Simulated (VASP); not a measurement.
Computed with PBE GGA, VASP's PBE PAW potentials (set 64) (plane waves; VASP).

VASP ran on this input.

**POSCAR**
```
Ni
1
    0.0000000000     1.7414450000     1.7102100000
    1.7413430000     0.0000000000     1.7102100000
    1.7413430000     1.7414450000     0.0000000000
Ni
1
Direct
  0.0000000000   0.0000000000   0.0000000000
```

INCAR:
```
# general
SYSTEM  = Ni
PREC    = Accurate
ENCUT   = 400
LREAL   = F
LASPH   = T
NBANDS  = 7

# electronic loop
EDIFF   = 1E-6
NELM    = 100
ALGO    = Normal
LMAXMIX = 4

# smearing
ISMEAR  = 1
SIGMA   = 0.1

# functional
GGA     = PE

# spin
ISPIN   = 2
MAGMOM  = 0.8

# ions
ISIF    = 2

# output
LWAVE   = F
LCHARG  = F
LORBIT  = 10
```

KPOINTS:
```
Automatic
0
G
16 16 16
0 0 0
```

POTCAR, in this order: Ni (PBE.64 set). Program: vasp_std.

Output

File OSZICAR:
```
       N       E                     dE             d eps       ncg     rms          rms(c)
DAV:   1     0.215921369771E+02    0.21592E+02   -0.41108E+03 17899   0.153E+03
DAV:   2    -0.629375738363E+01   -0.27886E+02   -0.27276E+02 17612   0.197E+02
DAV:   3    -0.647258499528E+01   -0.17883E+00   -0.17877E+00 22078   0.218E+01
DAV:   4    -0.647533165083E+01   -0.27467E-02   -0.27465E-02 21371   0.214E+00
DAV:   5    -0.647539942778E+01   -0.67777E-04   -0.67777E-04 22526   0.242E-01    0.103E+01
DAV:   6    -0.575350449591E+01    0.72189E+00   -0.16555E+01 17724   0.837E+01    0.560E+00
DAV:   7    -0.547479914925E+01    0.27871E+00   -0.25215E+00 17507   0.308E+01    0.207E+00
DAV:   8    -0.545805750753E+01    0.16742E-01   -0.20469E-02 24563   0.213E+00    0.974E-01
DAV:   9    -0.545585364003E+01    0.22039E-02   -0.15120E-03 24717   0.477E-01    0.252E-01
DAV:  10    -0.545536544209E+01    0.48820E-03   -0.53358E-04 23520   0.256E-01    0.276E-02
DAV:  11    -0.545536553637E+01   -0.94280E-07   -0.19631E-05 22022   0.566E-02    0.300E-02
DAV:  12    -0.545536578612E+01   -0.24975E-06   -0.76638E-07  9779   0.158E-02
   1 F= -.54553658E+01 E0= -.54554328E+01  d E =0.201049E-03  mag=     0.5860
```

### OUTCAR
```
------------------------ aborting loop because EDIFF is reached ----------------------------------------
  FORCE on cell =-STRESS in cart. coord.  units (eV):
  Direction    XX          YY          ZZ          XY          YZ          ZX
  --------------------------------------------------------------------------------------
  Total        0.5803089      0.5797245      0.7263742      0.0000000      0.0000000      0.0000000
  in kB       89.6388524     89.5485771    112.2011918      0.0000000      0.0000000      0.0000000
  external PRESSURE =      97.1295404 kB  Pullay stress =       0.0000000 kB
  volume of cell :       10.37
      direct lattice vectors                 reciprocal lattice vectors
     0.000000000  1.741445000  1.710210000    -0.287134700  0.287117882  0.292361757
     1.741343000  0.000000000  1.710210000     0.287134700 -0.287117882  0.292361757
     1.741343000  1.741445000  0.000000000     0.287134700  0.287117882 -0.292361757
 POSITION                                       TOTAL-FORCE (eV/Angst)
 -----------------------------------------------------------------------------------
      0.00000      0.00000      0.00000         0.000000      0.000000      0.000000
 -----------------------------------------------------------------------------------
    total drift:                                0.000000      0.000000      0.000000
  FREE ENERGIE OF THE ION-ELECTRON SYSTEM (eV)
  ---------------------------------------------------
  free  energy   TOTEN  =        -5.4553657861 eV

  energy  without entropy=       -5.4555668350  energy(sigma->0) =       -5.45543280

 total charge

# of ion       s       p       d       tot
------------------------------------------
    1        0.518   0.541   8.337   9.397

 magnetization (x)

# of ion       s       p       d       tot
------------------------------------------
    1       -0.007  -0.025   0.625   0.593
```
(Selected blocks of OUTCAR.)

**OUTCAR**
```
 val. band max:       10.0831337597   @ k =  -0.0625   0.4375   0.4375

 cond. band min:      10.0856212923   @ k =  -0.3125   0.0625   0.0000


 Fermi energy:        10.0832320438

 spin component 1

 k-point     1 :       0.0000    0.0000    0.0000
  band No.  band energies     occupation
      1       0.7215      1.00000
      2       7.4996      1.00000
      3       7.5000      1.00000
      4       7.6166      1.00000
      5       8.7328      1.00000
      6       8.8608      1.00000
      7      34.2053      0.00000

 k-point     2 :       0.0625    0.0000   -0.0000
  band No.  band energies     occupation
      1       0.8800      1.00000
      2       7.4758      1.00000
      3       7.5363      1.00000
      4       7.6341      1.00000
      5       8.7189      1.00000
      6       8.8432      1.00000
      7      33.7423      0.00000

 k-point     3 :       0.1250    0.0000   -0.0000
  band No.  band energies     occupation
      1       1.3460      1.00000
      2       7.3773      1.00000
      3       7.6272      1.00000
      4       7.7131      1.00000
      5       8.6955      1.00000
      6       8.8062      1.00000
      7      31.4564      0.00000

 k-point     4 :       0.1875    0.0000    0.0000
  band No.  band energies     occupation
      1       2.0866      1.00000
      2       7.2481      1.00000
      3       7.7136      1.00000
      4       7.8060      1.00000
      5       8.7180      1.00000
      6       8.8002      1.00000
      7      28.2331      0.00000

 k-point     5 :       0.2500    0.0000   -0.0000
  band No.  band energies     occupation
      1       3.0230      1.00000
      2       7.1875      1.00000
      3       7.7257      1.00000
      4       7.8347      1.00000
      5       8.8474      1.00000
      6       8.8889      1.00000
      7      25.0003      0.00000

 k-point     6 :       0.3125   -0.0000   -0.0000
...
```

The compound is Ni in the fcc structure. The cell was not relaxed at this level: its lattice is strained away from cubic, to face-centred orthorhombic, and is under pressure. The run is one of a series of settings (NBANDS = 7 against the base run), some of them coarse on purpose.
